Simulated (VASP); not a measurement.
Output of a VASP run:

### OSZICAR
```
       N       E                     dE             d eps       ncg     rms          rms(c)
DAV:   1     0.107395808497E+03    0.10740E+03   -0.82314E+03  1246   0.115E+03
DAV:   2     0.275270923553E+00   -0.10712E+03   -0.10137E+03  1342   0.273E+02
DAV:   3    -0.433704270544E+01   -0.46123E+01   -0.45935E+01  1472   0.575E+01
DAV:   4    -0.436226401837E+01   -0.25221E-01   -0.25218E-01  1282   0.435E+00
DAV:   5    -0.436240589361E+01   -0.14188E-03   -0.14187E-03  1497   0.309E-01    0.783E+00
DAV:   6    -0.406681080763E+01    0.29560E+00   -0.62087E-01  1756   0.121E+01    0.605E+00
DAV:   7    -0.405701925096E+01    0.97916E-02   -0.13261E-01  1312   0.302E+00    0.268E+00
DAV:   8    -0.405624050131E+01    0.77875E-03   -0.16589E-02  1272   0.186E+00    0.221E-01
DAV:   9    -0.405606607075E+01    0.17443E-03   -0.22214E-03  1432   0.752E-01    0.883E-02
DAV:  10    -0.405606670057E+01   -0.62982E-06   -0.20326E-04  1282   0.212E-01    0.325E-02
DAV:  11    -0.405608299184E+01   -0.16291E-04   -0.53302E-05  1237   0.845E-02    0.149E-02
DAV:  12    -0.405608078045E+01    0.22114E-05   -0.13119E-05  1407   0.572E-02    0.530E-03
DAV:  13    -0.405608107741E+01   -0.29695E-06   -0.16731E-06  1252   0.855E-03    0.279E-03
DAV:  14    -0.405608098664E+01    0.90765E-07   -0.18951E-07  1102   0.525E-03
   1 F= -.40560810E+01 E0= -.40561487E+01  d E =-.405608E+01
```

**OUTCAR**
```
------------------------ aborting loop because EDIFF is reached ----------------------------------------
  FORCE on cell =-STRESS in cart. coord.  units (eV):
  Direction    XX          YY          ZZ          XY          YZ          ZX
  --------------------------------------------------------------------------------------
  Total        1.0943279      1.0943279      1.0943279     -0.0000000     -0.0000000      0.0000000
  in kB       30.2399931     30.2399931     30.2399931     -0.0000000     -0.0000000      0.0000000
  external PRESSURE =      30.2399931 kB  Pullay stress =       0.0000000 kB
  volume of cell :       57.98
      direct lattice vectors                 reciprocal lattice vectors
     0.000000000  3.071959252  3.071959252    -0.162762576  0.162762576  0.162762576
     3.071959252  0.000000000  3.071959252     0.162762576 -0.162762576  0.162762576
     3.071959252  3.071959252  0.000000000     0.162762576  0.162762576 -0.162762576
  FREE ENERGIE OF THE ION-ELECTRON SYSTEM (eV)
  ---------------------------------------------------
  free  energy   TOTEN  =        -4.0560809866 eV

  energy  without entropy=       -4.0562841736  energy(sigma->0) =       -4.05614872

 reached required accuracy - stopping structural energy minimisation
```
(Selected blocks of OUTCAR.)

POSCAR:
```
HgSe
1
    0.0000000000     3.0719592516     3.0719592516
    3.0719592516     0.0000000000     3.0719592516
    3.0719592516     3.0719592516     0.0000000000
Hg Se
1 1
Direct
  1.0000000000   1.0000000000   1.0000000000
  0.2500000000   0.2500000000   0.2500000000
```

**Question.** Reconstruct the remaining input files.

**Answer.** One answer among several that fit: the input of the run itself, PBE GGA, plane waves, VASP's PBE PAW potentials (set 64).

### KPOINTS
```
Automatic mesh
0
Gamma
10 10 10
0 0 0
```

### INCAR
```
# general
SYSTEM =HgSe
PREC   =Accurate
ENCUT  =480   # plane-wave cut-off (eV)
LREAL  =F   # projection in real space or not
LASPH  =T

# electronic loop
EDIFF  =1E-7   # SCF stop (eV)
NELM   =100   # most electronic steps
ALGO   =Normal
LMAXMIX=6   # l cut-off of mixed one-centre charges

# smearing
ISMEAR =1   # Methfessel-Paxton
SIGMA  =0.1   # width (eV)

# functional
GGA    =PE

# ions
IBRION =2
NSW    =30   # most ionic steps
ISIF   =2
EDIFFG =-0.01   # ionic stop

# output
LWAVE  =F
LCHARG =F
```

POTCAR, in this order: Hg Se (PBE.64 set). Program: vasp_std.

The compound is HgSe in the zinc blende structure. This cell was strained or had an atom moved on purpose.
